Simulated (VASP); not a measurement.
OSZICAR of a VASP run on CsCl (CsCl type):

File OSZICAR:
```
       N       E                     dE             d eps       ncg     rms          rms(c)
DAV:   1     0.869475952344E+02    0.86948E+02   -0.77382E+03   840   0.120E+03
DAV:   2    -0.195971453088E+01   -0.88907E+02   -0.82103E+02  1196   0.200E+02
DAV:   3    -0.680361033982E+01   -0.48439E+01   -0.48217E+01  1048   0.500E+01
DAV:   4    -0.684077656021E+01   -0.37166E-01   -0.37152E-01   984   0.542E+00
DAV:   5    -0.684125362802E+01   -0.47707E-03   -0.47700E-03  1056   0.583E-01    0.407E+00
DAV:   6    -0.654458441543E+01    0.29667E+00   -0.53909E-01   900   0.548E+00    0.246E+00
DAV:   7    -0.650974740908E+01    0.34837E-01   -0.16114E-01  1068   0.281E+00    0.124E+00
DAV:   8    -0.650661059736E+01    0.31368E-02   -0.13572E-02   976   0.907E-01    0.843E-02
DAV:   9    -0.650633923214E+01    0.27137E-03   -0.53259E-04   992   0.183E-01    0.559E-02
DAV:  10    -0.650632316786E+01    0.16064E-04   -0.10680E-04  1016   0.770E-02    0.219E-02
DAV:  11    -0.650632283200E+01    0.33586E-06   -0.15938E-05   948   0.290E-02    0.613E-03
DAV:  12    -0.650632219588E+01    0.63613E-06   -0.27335E-06   924   0.136E-02
   1 F= 0.18921264E+01 E0= 0.18921264E+01  d E =0.189213E+01
       N       E                     dE             d eps       ncg     rms          rms(c)
DAV:   1    -0.819225829382E+01   -0.16859E+01   -0.77171E+01   876   0.690E+01    0.130E+01
DAV:   2    -0.539530796245E+01    0.27970E+01   -0.39757E+00   860   0.146E+01    0.468E+00
DAV:   3    -0.469138765789E+01    0.70392E+00   -0.18811E+00   860   0.943E+00    0.248E+00
DAV:   4    -0.466769157324E+01    0.23696E-01   -0.75271E-02   916   0.234E+00    0.723E-01
DAV:   5    -0.466529492783E+01    0.23966E-02   -0.18812E-02   904   0.103E+00    0.323E-01
DAV:   6    -0.466508758247E+01    0.20735E-03   -0.13087E-03   936   0.275E-01    0.964E-02
DAV:   7    -0.466507340788E+01    0.14175E-04   -0.12903E-04   900   0.105E-01    0.256E-02
DAV:   8    -0.466506945768E+01    0.39502E-05   -0.13535E-05   940   0.320E-02    0.112E-02
DAV:   9    -0.466506948211E+01   -0.24432E-07   -0.23073E-07   492   0.463E-03
   2 F= 0.21322113E+01 E0= 0.21322113E+01  d E =0.240085E+00
       N       E                     dE             d eps       ncg     rms          rms(c)
DAV:   1    -0.738623396953E+01   -0.27212E+01   -0.27900E+01   856   0.370E+01    0.636E+00
DAV:   2    -0.628165177247E+01    0.11046E+01   -0.17483E+00   848   0.943E+00    0.267E+00
DAV:   3    -0.601408616440E+01    0.26757E+00   -0.71397E-01   868   0.569E+00    0.143E+00
DAV:   4    -0.600430095220E+01    0.97852E-02   -0.26109E-02   912   0.132E+00    0.456E-01
DAV:   5    -0.600363542286E+01    0.66553E-03   -0.39969E-03   920   0.472E-01    0.162E-01
DAV:   6    -0.600356255754E+01    0.72865E-04   -0.10728E-04   952   0.788E-02    0.111E-01
DAV:   7    -0.600352296225E+01    0.39595E-04   -0.60257E-05   936   0.606E-02    0.189E-02
DAV:   8    -0.600352288888E+01    0.73370E-07   -0.15296E-06   564   0.112E-02
   3 F= 0.17781148E+01 E0= 0.17781148E+01  d E =-.114012E+00
       N       E                     dE             d eps       ncg     rms          rms(c)
DAV:   1    -0.598321930035E+01    0.20304E-01   -0.11993E-02   880   0.795E-01    0.139E-01
DAV:   2    -0.598275017747E+01    0.46912E-03   -0.72251E-04   856   0.191E-01    0.531E-02
DAV:   3    -0.598264054747E+01    0.10963E-03   -0.29848E-04   900   0.116E-01    0.263E-02
DAV:   4    -0.598263624171E+01    0.43058E-05   -0.12257E-05   912   0.284E-02    0.728E-03
DAV:   5    -0.598263602512E+01    0.21659E-06   -0.17086E-06   580   0.102E-02
   4 F= 0.17779388E+01 E0= 0.17779388E+01  d E =-.114188E+00
```

Task: Which electronic solver shows in the log?

Result: It is blocked Davidson (ALGO = Normal, or the opening steps of other solvers). The INCAR had ALGO = Normal.

Task: Can the final energy be trusted as converged?

Result: The calculation finished and met its thresholds. It stopped with EDIFF = 1E-6, NELM = 100, NSW = 40 and EDIFFG = -0.02 after 4 ionic steps (LDA (Ceperley-Alder, Perdew-Zunger), plane waves, VASP's LDA PAW potentials (set 64)). Energy and stress use the plane-wave basis of the starting cell.

The compound is CsCl in the CsCl type structure. This run relaxes it under an external pressure of 30 GPa. Symmetry was kept, so distortions that lower it aren't found.
